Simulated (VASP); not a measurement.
Input for VASP

### POSCAR
```
Rb2ZnF4
13.682540
 -0.1506595267   0.1506595267   0.5000000000
  0.1506595267  -0.1506595267   0.5000000000
  0.1506595267   0.1506595267  -0.5000000000
Rb Zn F
2 1 4
Cart
  0.0022882169  -0.0028360149   0.3529310000
 -0.0005494553  -0.0014413597   0.6480765000
 -0.0008741266  -0.0000244068  -0.0019040000
  0.0001321284   0.0018327731   0.1482085000
 -0.0013389112   0.0003668559   0.8514375000
 -0.0003867430   0.1521349354   0.0012745000
  0.1513885681   0.0006262917  -0.0000235000
```

File KPOINTS:
```
Automatic mesh
0
Gamma
3 3 4
0 0 0
```

### INCAR
```
ALGO = Normal
EDIFF = 1E-6
ENCUT = 400
GGA_COMPAT = .False.
ISIF = 2
ISMEAR = 0
LASPH = .True.
LCHARG = .False.
LMAXMIX = 4
LNONCOLLINEAR = .True.
LORBIT = 11
LREAL = .False.
LSORBIT = .True.
LWAVE = .False.
MAGMOM = 0.0 0.0 0.0 0.0 0.0 0.0 0.0 0.0 0.0 0.0 0.0 0.0 0.0 0.0 0.0 0.0 0.0 0.0 0.0 0.0 0.0
NELM = 100
PREC = Accurate
SIGMA = 0.01
SYSTEM = Rb2ZnF4
```

POTCAR, in this order: Rb_sv Zn F (LDA.64 set). Program: vasp_ncl.

Q: Write an equivalent input for the unnamed code.

A: One equivalent input (not run):
Unnamed-code input:
```yaml
crystal:
  lattice:
    - [-2.0614050, 2.0614050, 6.8412700]
    - [2.0614050, -2.0614050, 6.8412700]
    - [2.0614050, 2.0614050, -6.8412700]
  atoms:
    - { symbol: Rb, position: [0.3435190, 0.3605250, -0.0018180] }
    - { symbol: Rb, position: [0.6432930, 0.6462530, -0.0066070] }
    - { symbol: Zn, position: [-0.0019850, -0.0048050, -0.0029820] }
    - { symbol: F, position: [0.1542910, 0.1486470, 0.0065210] }
    - { symbol: F, position: [0.8526550, 0.8469940, -0.0032260] }
    - { symbol: F, position: [0.5061710, -0.0000090, 0.5036130] }
    - { symbol: F, position: [0.0020550, 0.5023960, 0.5044980] }
kpoints:
  mp_grid: { grid: [3, 3, 4] }
hamiltonian:
  xc: lda
  pseudopotentials: { kind: paw }
magnetization: { noncollinear: true, spin_orbit: true }
scf:
  occupations: { method: gaussian, width: 0.01 }
  max_iter: 100
output: { forces: true, stress: true, eigenvalues: true }
```
The two are equivalent in intent, not identical: each code has its own PAW files, so the cut-off isn't converted (ENCUT is set for VASP's; basis.ecutwfc is left out, and the unnamed code then takes the one that its files recommend); the unnamed code stops its SCF on the density residual and VASP on the energy change (EDIFF); the unnamed code's lda is the Perdew-Wang form, while the LDA potentials of VASP carry Perdew-Zunger's.

The structure comes from a computed database's Rb2ZnF4 entry; how it stands against other phases isn't given here. The cell was not relaxed at this level, atoms are displaced from their ideal sites. The k-mesh is coarse (spacing up to 0.54 per Å, 2π included), so the numbers may not be converged in it. The run is one of a series of settings (GGA_COMPAT = .FALSE., LNONCOLLINEAR = .TRUE., LSORBIT = .TRUE., MAGMOM = 0.0 0.0 0.0 0.0 0.0 0.0 0.0 0.0 0.0 0.0 0.0 0.0 0.0 0.0 0.0 0.0 0.0 0.0 0.0 0.0 0.0, program vasp_ncl against the base run), some of them coarse on purpose.
